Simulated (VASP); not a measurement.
Output of a VASP run:

OSZICAR:
```
       N       E                     dE             d eps       ncg     rms          rms(c)
DAV:   1     0.102550927132E+03    0.10255E+03   -0.69189E+03  2280   0.111E+03
DAV:   2    -0.387283371848E+00   -0.10294E+03   -0.96559E+02  2948   0.268E+02
DAV:   3    -0.687733246085E+01   -0.64900E+01   -0.64521E+01  2940   0.627E+01
DAV:   4    -0.711295937096E+01   -0.23563E+00   -0.23540E+00  4000   0.110E+01
DAV:   5    -0.711439428380E+01   -0.14349E-02   -0.14349E-02  2980   0.845E-01    0.316E+00
DAV:   6    -0.681209536760E+01    0.30230E+00   -0.56546E-01  2752   0.406E+00    0.259E+00
DAV:   7    -0.679555805594E+01    0.16537E-01   -0.13682E-01  2904   0.222E+00    0.152E+00
DAV:   8    -0.680850353165E+01   -0.12945E-01   -0.21261E-02  3116   0.124E+00    0.185E-01
DAV:   9    -0.680940892630E+01   -0.90539E-03   -0.15062E-03  3028   0.264E-01    0.105E-01
DAV:  10    -0.681010725832E+01   -0.69833E-03   -0.69544E-04  2668   0.211E-01    0.125E-02
DAV:  11    -0.681012016072E+01   -0.12902E-04   -0.22220E-05  3292   0.337E-02    0.636E-03
DAV:  12    -0.681012399216E+01   -0.38314E-05   -0.57722E-06  2812   0.181E-02    0.303E-03
DAV:  13    -0.681012412244E+01   -0.13028E-06   -0.65838E-07  3020   0.649E-03    0.701E-04
DAV:  14    -0.681012422857E+01   -0.10613E-06   -0.78389E-08  2376   0.234E-03    0.122E-04
DAV:  15    -0.681012425052E+01   -0.21947E-07   -0.45860E-09  2152   0.586E-04
   1 F= -.68101243E+01 E0= -.68101243E+01  d E =-.224089E-11
```

**OUTCAR**
```
------------------------ aborting loop because EDIFF is reached ----------------------------------------
  FORCE on cell =-STRESS in cart. coord.  units (eV):
  Direction    XX          YY          ZZ          XY          YZ          ZX
  --------------------------------------------------------------------------------------
  Total       -0.0077957     -0.0077957     -0.0090019      0.0534694      0.0000000      0.0000000
  in kB       -0.1920416     -0.1920416     -0.2217555      1.3171871      0.0000000      0.0000000
  external PRESSURE =      -0.2019462 kB  Pullay stress =       0.0000000 kB
  volume of cell :       65.04
      direct lattice vectors                 reciprocal lattice vectors
    -0.031919840  3.191984021  3.191984021    -0.155091473  0.155091473  0.156642388
     3.191984021 -0.031919840  3.191984021     0.155091473 -0.155091473  0.156642388
     3.160064180  3.160064180  0.000000000     0.158224635  0.158224635 -0.156642388
  FREE ENERGIE OF THE ION-ELECTRON SYSTEM (eV)
  ---------------------------------------------------
  free  energy   TOTEN  =        -6.8101242505 eV

  energy  without entropy=       -6.8101242505  energy(sigma->0) =       -6.81012425
```
(Selected blocks of OUTCAR.)

File POSCAR:
```
KCl
1
   -0.0319198402     3.1919840206     3.1919840206
    3.1919840206    -0.0319198402     3.1919840206
    3.1600641804     3.1600641804     0.0000000000
K Cl
1 1
Direct
  0.0000000000   0.0000000000   0.0000000000
  0.5000000000   0.5000000000   0.5000000000
```

### Question
Reconstruct the remaining input files.

### Answer
This is not unique; one that fits is the input of the run itself, PBE GGA, plane waves, VASP's PBE PAW potentials (set 64).

KPOINTS:
```
Automatic mesh
0
Gamma
8 8 8
0 0 0
```

**INCAR**
```
NELM  =  100   ! most electronic steps
PREC  =  Accurate
SYSTEM  =  KCl
SIGMA  =  0.05
ALGO  =  Normal   ! blocked Davidson
ISIF  =  2
GGA  =  PE   ! PBE
LREAL  =  .False.
LCHARG  =  .False.
EDIFF  =  1E-7
LASPH  =  .True.   ! aspherical one-centre terms
LWAVE  =  .False.
ENCUT  =  480
ISMEAR  =  0   ! Gaussian
```

POTCAR, in this order: K_sv Cl (PBE.64 set). Program: vasp_std.

The compound is KCl in the rock salt structure. This cell was strained or had an atom moved on purpose.
